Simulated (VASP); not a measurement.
# SbAs (zincblende type) (F-43m) in VASP: further runs, part 2 of 2

VASP 6.6.1.

### 3 Single point, PBEsol (volume scaled by 0.45)

The input, INCAR:

```
PREC = Accurate ; ENCUT = 520
EDIFF = 1E-6 ; ISMEAR = -1
SIGMA = 0.1 ; LREAL = False
LASPH = True ; NELM = 60
ALGO = Normal ; ISIF = 2
LWAVE = False ; LCHARG = False
GGA = PS ; NBANDS = 12
```

The input, KPOINTS:

```
Automatic mesh
0
Gamma
  12 12 12
```

The input, POSCAR:

```
SbAs
1.0
    0.0000000000      2.4634158896      2.4634158896
    2.4634158896      0.0000000000      2.4634158896
    2.4634158896      2.4634158896      0.0000000000
Sb As
1 1
Direct
    0.0000000000      0.0000000000      0.0000000000
    0.2500000000      0.2500000000      0.2500000000
```

Potentials or basis: VASP PAW PBE potentials, release 64 (Sb, As).

On the command line:

```bash
$ cat potpaw_PBE.64/Sb/POTCAR potpaw_PBE.64/As/POTCAR > POTCAR
$ mpirun -np 1 vasp_std > vasp.out
```

Run time: 37 s. Hardware: 1 thread of Intel Xeon Platinum 8259CL at 2.50GHz (Skylake/Cascade Lake), shared host; peak memory 0.17 GiB.

It converged, with:

* Free energy: 1.3707 eV
* Pressure: 182.7 GPa
* Band gap on the k mesh: zero (band 5 reaches 16.36 eV, above the bottom of band 6 at 12.61 eV)

Levels at points of the mesh, in eV from the Fermi level:
| k point | band 2 | band 3 | band 4 | band 5 | band 6 | band 7 | band 8 | band 9 |
| --- | --- | --- | --- | --- | --- | --- | --- | --- |
| (0.00, 0.00, 0.00) | -3.55 | -3.55 | -3.55 | -0.36 | -0.36 | -0.36 | -0.23 | 5.50 |
| (0.50, 0.00, 0.00) | -14.06 | -5.86 | -5.86 | -1.51 | 0.95 | 0.95 | 3.76 | 9.57 |
| (0.50, 0.50, 0.00) | -14.39 | -8.57 | -8.57 | -3.24 | -2.46 | 10.03 | 10.03 | 10.12 |

Caveat: the PAW data sets were made with another functional, which shifts forces and pressure a little; spin-orbit coupling is left out, which moves the levels of the heavy elements.

### 4 Single point, PBEsol (volume scaled by 0.55)

The input, INCAR:

```
  ALGO = Normal
  EDIFF = 1E-6
  ENCUT = 520
  GGA = PS
  ISIF = 2
  ISMEAR = -1
  LASPH = True
  LCHARG = True
  LELF = True
  LREAL = False
  LVHAR = True
  LWAVE = False
  NBANDS = 12
  NELM = 60
  PREC = Accurate
  SIGMA = 0.1
```

The input, KPOINTS:

```
k-points
0
Gamma
  12 12 12
```

The input, POSCAR:

```
SbAs
1.0
    0.0000000000      2.6338303449      2.6338303449
    2.6338303449      0.0000000000      2.6338303449
    2.6338303449      2.6338303449      0.0000000000
Sb As
1 1
Direct
    0.0000000000      0.0000000000      0.0000000000
    0.2500000000      0.2500000000      0.2500000000
```

Potentials or basis: VASP PAW PBE potentials, release 64 (Sb, As).

On the command line:

```bash
$ cat potpaw_PBE.64/Sb/POTCAR potpaw_PBE.64/As/POTCAR > POTCAR
$ mpirun -np 1 vasp_std > vasp.out
```

OUTCAR:

```text
EDIFF = 1E-6
   ENCUT = 520
   GGA = PS
   ISIF = 2
   ISMEAR = -1
   LASPH = True
   LREAL = False
   NELM = 60
   PREC = Accurate

 ion  position               nearest neighbor table
   1  0.000  0.000  0.000-   2 2.28   2 2.28   2 2.28   2 2.28
   2  0.250  0.250  0.250-   1 2.28   1 2.28   1 2.28   1 2.28

  LATTYP: Found a face centered cubic cell.
 ALAT       =     5.2676606898

  Lattice vectors:

 A1 = (   0.0000000000,   2.6338303449,   2.6338303449)
[... 534 lines left out ...]
      5      10.7101      1.99959
      6      12.9270      0.00000
      7      13.8607      0.00000
      8      16.9545      0.00000
      9      18.4545      0.00000
     10      19.0646      0.00000
     11      19.9354      0.00000
     12      23.9913      0.00000

 [... further k-points ...]
[... 5 lines left out ...]
  --------------------------------------------------------------------------------------
  -------------------------------------------------------------------------------------
  Total       20.2347404     20.2347404     20.2347404     -0.0000000      0.0000000      0.0000000
  in kB      887.1863145    887.1863145    887.1863145     -0.0000000      0.0000000      0.0000000
  external PRESSURE =     887.1863145 kB  Pullay stress =       0.0000000 kB

 VOLUME and BASIS-vectors are now :
 -----------------------------------------------------------------------------
  energy-cutoff  :      520.00
  volume of cell :       36.54
      direct lattice vectors                 reciprocal lattice vectors
     0.000000000  2.633830345  2.633830345    -0.189837588  0.189837588  0.189837588
     2.633830345  0.000000000  2.633830345     0.189837588 -0.189837588  0.189837588
     2.633830345  2.633830345  0.000000000     0.189837588  0.189837588 -0.189837588

 POSITION                                       TOTAL-FORCE (eV/Angst)
 -----------------------------------------------------------------------------------
      0.00000      0.00000      0.00000         0.000000      0.000000     -0.000000
      1.31692      1.31692      1.31692        -0.000000     -0.000000      0.000000
 -----------------------------------------------------------------------------------
    total drift:                                0.000000      0.000000      0.000000

  FREE ENERGIE OF THE ION-ELECTRON SYSTEM (eV)
  ---------------------------------------------------
  free  energy   TOTEN  =        -3.9891044420 eV

  energy  without entropy=       -3.9595923010  energy(sigma->0) =       -3.97434837
```

stdout:

```text
POSCAR found type information on POSCAR SbAs
 POSCAR found :  2 types and       2 ions
 scaLAPACK will be used
 -----------------------------------------------------------------------------
|                                                                             |
|                                                                             |
|     You enforced a specific xc type in the INCAR file but a different       |
|     I HOPE YOU KNOW WHAT YOU ARE DOING!                                     |
|                                                                             |
 -----------------------------------------------------------------------------

 LDA part: xc-table for (Slater+PW92), standard interpolation
 POSCAR, INCAR and KPOINTS ok, starting setup
 FFT: planning ... GRIDC
 FFT: planning ... GRID_SOFT
 FFT: planning ... GRID
 WAVECAR not read
 entering main loop
```

It took 38 s on 1 thread of Intel Xeon Platinum 8259CL at 2.50GHz (Skylake/Cascade Lake), shared host; peak memory 0.18 GiB.

What came out:

```yaml
Free_energy: -3.9891 eV
Pressure: 88.7 GPa
Band_gap_on_the_k_mesh: zero (band 5 reaches 13.11 eV, above the bottom of band 6 at 9.65 eV)
```

Caveat: the PAW data sets were made with another functional, which shifts forces and pressure a little; spin-orbit coupling is left out, which moves the levels of the heavy elements.

### 5 Single point, PBEsol (volume scaled by 0.65)

The input, INCAR:

```
PREC = Accurate
ENCUT = 520
EDIFF = 1E-6
ISMEAR = -1
SIGMA = 0.1
LREAL = F
LASPH = T
NELM = 100
ALGO = Normal
ISIF = 2
LWAVE = F
LCHARG = F
GGA = PS
NBANDS = 12
```

The input, KPOINTS:

```
Automatic mesh
0
Gamma
  12 12 12
```

The input, POSCAR:

```
SbAs
1.0
    0.0000000000      2.7846547179      2.7846547179
    2.7846547179      0.0000000000      2.7846547179
    2.7846547179      2.7846547179      0.0000000000
Sb As
1 1
Direct
    0.0000000000      0.0000000000      0.0000000000
    0.2500000000      0.2500000000      0.2500000000
```

On the command line:

```bash
$ cat potpaw_PBE.64/Sb/POTCAR potpaw_PBE.64/As/POTCAR > POTCAR
$ mpirun -np 1 vasp_std > vasp.out
```

It took 44 s on 1 thread of Intel Xeon Platinum 8259CL at 2.50GHz (Skylake/Cascade Lake), shared host; peak memory 0.19 GiB.

The run converged. Its results:

* Free energy: -6.6626 eV
* Pressure: 45.3 GPa
* Band gap on the k mesh: zero (band 5 reaches 10.79 eV, above the bottom of band 6 at 7.59 eV)

Levels at points of the mesh, in eV from the Fermi level:
```csv
k point,band 3,band 4,band 5,band 6,band 7,band 8
"(0.00, 0.00, 0.00)",-3.08,-3.08,-2.96,0.08,0.08,0.08
"(0.50, 0.00, 0.00)",-4.54,-4.54,-2.46,1.38,1.38,4.64
"(0.50, 0.50, 0.00)",-6.24,-6.24,-1.96,-1.44,7.26,7.26
```

Caveat: the PAW data sets were made with another functional, which shifts forces and pressure a little; spin-orbit coupling is left out, which moves the levels of the heavy elements.

### 6 Single point, PBEsol (volume scaled by 0.65)

The input, INCAR:

```
SYSTEM = SbAs
ALGO = Normal
EDIFF = 1E-7
ENCUT = 520
GGA = PS
ISIF = 2
ISMEAR = -1
LASPH = .True.
LCHARG = .False.
LREAL = .False.
LWAVE = .False.
NBANDS = 12
NELM = 60
PREC = Accurate
SIGMA = 0.1
```

The input, KPOINTS:

```
k-points
0
Gamma
  12 12 12
  0 0 0
```

POSCAR is that of step 5.

Potentials or basis: VASP PAW PBE potentials, release 64 (Sb, As).

On the command line:

```bash
$ cat potpaw_PBE.64/Sb/POTCAR potpaw_PBE.64/As/POTCAR > POTCAR
$ mpirun -np 1 vasp_std > vasp.out
```

OUTCAR:

```text
SYSTEM = SbAs
   EDIFF = 1E-7
   ENCUT = 520
   GGA = PS
   ISIF = 2
   ISMEAR = -1
   LASPH = .True.
   LREAL = .False.
   NELM = 60
   PREC = Accurate

 ion  position               nearest neighbor table
   1  0.000  0.000  0.000-   2 2.41   2 2.41   2 2.41   2 2.41
   2  0.250  0.250  0.250-   1 2.41   1 2.41   1 2.41   1 2.41

  LATTYP: Found a face centered cubic cell.
 ALAT       =     5.5693094358

  Lattice vectors:

 A1 = (   0.0000000000,   2.7846547179,   2.7846547179)
 A2 = (   2.7846547179,   0.0000000000,   2.7846547179)
 A3 = (   2.7846547179,   2.7846547179,   0.0000000000)

Analysis of symmetry for initial positions (statically):
=====================================================================
 Subroutine PRICEL returns:
 Original cell was already a primitive cell.

 Routine SETGRP: Setting up the symmetry group for a
 face centered cubic supercell.

 Subroutine GETGRP returns: Found 24 space group operations
 (whereof 24 operations were pure point group operations)
 out of a pool of 48 trial point group operations.

The static configuration has the point symmetry T_d .

Analysis of symmetry for dynamics (positions and initial velocities):
=====================================================================
[... 168 lines left out ...]
      2       5.9468      2.00000
      3       5.9468      2.00000
      4       5.9468      2.00000
      5       6.0735      2.00000
      6       9.1109      0.62118
      7       9.1109      0.62118
      8       9.1109      0.62118
      9      13.5591      0.00000
     10      16.2228      0.00000
     11      16.2228      0.00000
     12      17.4043      0.00000
[... 331 lines left out ...]
 k-point    24 :      -0.4167    0.1667    0.0000
  band No.  band energies     occupation
      1      -5.2965      2.00000
      2      -1.8448      2.00000
      3       2.6369      2.00000
      4       4.1197      2.00000
      5       8.0895      1.99984
      6      10.4400      0.00000
      7      11.3652      0.00000
      8      14.0153      0.00000
      9      15.5352      0.00000
     10      16.3358      0.00000
     11      17.0913      0.00000
     12      20.1747      0.00000

 [... further k-points ...]
[... 5 lines left out ...]
  --------------------------------------------------------------------------------------
  -------------------------------------------------------------------------------------
  Total       12.1977329     12.1977329     12.1977329      0.0000000      0.0000000      0.0000000
  in kB      452.5281994    452.5281994    452.5281994      0.0000000      0.0000000      0.0000000
  external PRESSURE =     452.5281994 kB  Pullay stress =       0.0000000 kB

 VOLUME and BASIS-vectors are now :
 -----------------------------------------------------------------------------
  energy-cutoff  :      520.00
  volume of cell :       43.19
      direct lattice vectors                 reciprocal lattice vectors
     0.000000000  2.784654718  2.784654718    -0.179555475  0.179555475  0.179555475
     2.784654718  0.000000000  2.784654718     0.179555475 -0.179555475  0.179555475
     2.784654718  2.784654718  0.000000000     0.179555475  0.179555475 -0.179555475

 POSITION                                       TOTAL-FORCE (eV/Angst)
 -----------------------------------------------------------------------------------
      0.00000      0.00000      0.00000         0.000000      0.000000     -0.000000
      1.39233      1.39233      1.39233        -0.000000     -0.000000      0.000000
 -----------------------------------------------------------------------------------
    total drift:                               -0.000000     -0.000000     -0.000000

  FREE ENERGIE OF THE ION-ELECTRON SYSTEM (eV)
  ---------------------------------------------------
  free  energy   TOTEN  =        -6.6625796528 eV

  energy  without entropy=       -6.6352973917  energy(sigma->0) =       -6.64893852
```

Run time: 57 s. Hardware: 1 thread of Intel Xeon Platinum 8259CL at 2.50GHz (Skylake/Cascade Lake), shared host; peak memory 0.19 GiB.

Results:

| Quantity | Value |
| --- | --- |
| Free energy | -6.6626 eV |
| Pressure | 45.3 GPa |
| Band gap on the k mesh | zero (band 5 reaches 10.79 eV, above the bottom of band 6 at 7.59 eV) |

Caveat: the PAW data sets were made with another functional, which shifts forces and pressure a little; spin-orbit coupling is left out, which moves the levels of the heavy elements.

### 7 Summary

```tsv
cell	gap on the mesh (eV)	pressure (GPa)
a = 3.484 Å, angles 60.0°, 2 atoms	none	182.7
a = 3.725 Å, angles 60.0°, 2 atoms	none	88.7
a = 3.938 Å, angles 60.0°, 2 atoms	none	45.3
```

Alike in all rows: task single point; level PBEsol; potentials or basis VASP PAW PBE potentials, release 64 (Sb, As); no spin polarisation; k mesh 12 × 12 × 12; cutoff (eV) 520; smearing fermi-dirac 0.1 eV.

Caveats: the PAW data sets were made with another functional, which shifts forces and pressure a little; spin-orbit coupling is left out, which moves the levels of the heavy elements.

Absolute energies hang on the potentials; compare differences alone.
